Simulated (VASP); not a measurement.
Computed with PBEsol GGA, VASP's PBE PAW potentials (set 64) (plane waves; VASP).

VASP ran on this input.

**INCAR**
```
SYSTEM = WSi2
PREC = Accurate; ENCUT = 520; LREAL = .FALSE.
LASPH = .TRUE.; ICHARG = 11
EDIFF = 1E-7; NELM = 100; ALGO = Normal
LMAXMIX = 6
ISMEAR = 0; SIGMA = 0.05
GGA = PS
LWAVE = .FALSE.; LCHARG = .FALSE.; LORBIT = 11
```

KPOINTS:
```
k-points along high-symmetry lines
10
Line-mode
Reciprocal
  0.000000   0.000000   0.000000 ! GAMMA
  0.000000   0.000000   0.500000 ! X

  0.000000   0.000000   0.500000 ! X
  0.250000   0.250000   0.250000 ! P

  0.250000   0.250000   0.250000 ! P
  0.000000   0.500000  -0.000000 ! N

  0.000000   0.500000  -0.000000 ! N
  0.000000   0.000000   0.000000 ! GAMMA

  0.000000   0.000000   0.000000 ! GAMMA
  0.500000   0.500000  -0.500000 ! M

  0.500000   0.500000  -0.500000 ! M
  0.292017   0.707983  -0.292017 ! S

 -0.292017   0.292017   0.292017 ! S_0
  0.000000   0.000000   0.000000 ! GAMMA

  0.000000   0.000000   0.500000 ! X
 -0.084034   0.084034   0.500000 ! R

  0.500000   0.500000  -0.084034 ! G
  0.500000   0.500000  -0.500000 ! M
```

POSCAR:
```
WSi2
1.0
 -1.6018584088   1.6018584088   3.9120488937
  1.6018584088  -1.6018584088   3.9120488937
  1.6018584088   1.6018584088  -3.9120488937
Si W
2 1
direct
  0.6655434233   0.6655434233   0.0000000000
  0.3344565767   0.3344565767   0.0000000000
  0.0000000000   0.0000000000   0.0000000000
```

POTCAR, in this order: Si W_sv (PBE.64 set). Program: vasp_std. Read from the step before: CHGCAR.

The resulting files:

**OUTCAR**
```
 ion  position               nearest neighbor table
   1  0.666  0.666  0.000-   2 2.59   3 2.61   3 2.61   3 2.61   3 2.61   3 2.62   2 2.62   2 2.62
                             2 2.62   2 2.62
   2  0.334  0.334  0.000-   1 2.59   3 2.61   3 2.61   3 2.61   3 2.61   3 2.62   1 2.62   1 2.62
                             1 2.62   1 2.62
   3  0.000  0.000  0.000-   1 2.61   1 2.61   1 2.61   2 2.61   1 2.61   2 2.61   2 2.61   2 2.61
                             1 2.62   2 2.62
  LATTYP: Found a body centered tetragonal cell.
 ALAT       =     3.2037168176
 C/A-ratio  =     2.4421939369
 Subroutine PRICEL returns:
 Original cell was already a primitive cell.
 Subroutine GETGRP returns: Found 16 space group operations
The static configuration has the point symmetry D_4h.
The dynamic configuration has the point symmetry D_4h.
 Subroutine INISYM returns: Found 16 space group operations
   k-points           NKPTS =     90   k-points in BZ     NKDIM =     90   number of bands    NBANDS=     15
   number of dos      NEDOS =    301   number of ions     NIONS =      3
   total plane-waves  NPLWV =  46656
   dimension x,y,z NGX =    36 NGY =   36 NGZ =   36
   dimension x,y,z NGXF=    72 NGYF=   72 NGZF=   72
   ions per type =               2   1
   PREC   = accura    normal or accurate (medium, high low for compatibility)
   ISTART =      0    job   : 0-new  1-cont  2-samecut
   ICHARG =     11    charge: 1-file 2-atom 10-const
...
```

File OSZICAR:
```
       N       E                     dE             d eps       ncg     rms          rms(c)
DAV:   1     0.127829970080E+03    0.12783E+03   -0.11354E+04  2700   0.149E+03
DAV:   2    -0.214106626388E+02   -0.14924E+03   -0.14684E+03  3141   0.359E+02
DAV:   3    -0.255102523866E+02   -0.40996E+01   -0.39821E+01  3638   0.514E+01
DAV:   4    -0.255431790958E+02   -0.32927E-01   -0.32919E-01  3057   0.526E+00
DAV:   5    -0.255436627826E+02   -0.48369E-03   -0.48365E-03  3673   0.611E-01
DAV:   6    -0.255436731554E+02   -0.10373E-04   -0.10371E-04  3120   0.924E-02
DAV:   7    -0.255436735075E+02   -0.35212E-06   -0.35231E-06  3708   0.158E-02
DAV:   8    -0.255436735201E+02   -0.12595E-07   -0.12998E-07  2863   0.304E-03
   1 F= -.25543674E+02 E0= -.25543187E+02  d E =-.973177E-03
```

OUTCAR:
```
 val. band max:       12.0484548848   @ k =   0.2500   0.2500   0.2500

 cond. band min:      12.0799547298   @ k =   0.0000   0.0000   0.0556



 k-point     1 :       0.0000    0.0000    0.0000
  band No.  band energies     occupation
      1     -61.8263      2.00000
      2     -26.1019      2.00000
      3     -26.0699      2.00000
      4     -26.0699      2.00000
      5      -2.1704      2.00000
      6       5.0539      2.00000
      7       8.2225      2.00000
      8       8.5744      2.00000
      9       9.1075      2.00000
     10       9.1075      2.00000
     11      12.5963      0.00000
     12      14.7730      0.00000
     13      14.8360      0.00000
     14      15.0986      0.00000
     15      15.0986      0.00000

 k-point     2 :       0.0000    0.0000    0.0556
  band No.  band energies     occupation
      1     -61.8258      2.00000
      2     -26.1005      2.00000
      3     -26.0766      2.00000
      4     -26.0758      2.00000
      5      -2.0691      2.00000
      6       5.1471      2.00000
      7       7.8618      2.00000
      8       8.5986      2.00000
      9       8.8394      2.00000
     10       9.4844      2.00000
     11      12.0800      0.81483
     12      14.6191      0.00000
     13      15.1540      0.00000
     14      15.1738      0.00000
     15      15.1989      0.00000

 k-point     3 :       0.0000    0.0000    0.1111
  band No.  band energies     occupation
      1     -61.8244      2.00000
      2     -26.0968      2.00000
      3     -26.0957      2.00000
      4     -26.0927      2.00000
      5      -1.7697      2.00000
      6       5.4110      2.00000
      7       7.3345      2.00000
      8       8.2027      2.00000
      9       8.6747      2.00000
     10       9.9954      2.00000
     11      10.9626      2.00000
     12      14.4111      0.00000
     13      15.3713      0.00000
     14      15.4130      0.00000
     15      15.7964      0.00000

...
```

The density is held fixed in this step, so its total energy and stress have no physical meaning. Unless said otherwise, spin-orbit coupling is left out, though it shifts the bands of the heavy elements here.

The band edges printed above don't mark a gap: band 11 is empty at Γ, partly filled at the next k-point and full at the third, so it crosses the Fermi level and the compound is a metal here.

The compound is WSi2 in the MoSi2 type structure. It was relaxed first.
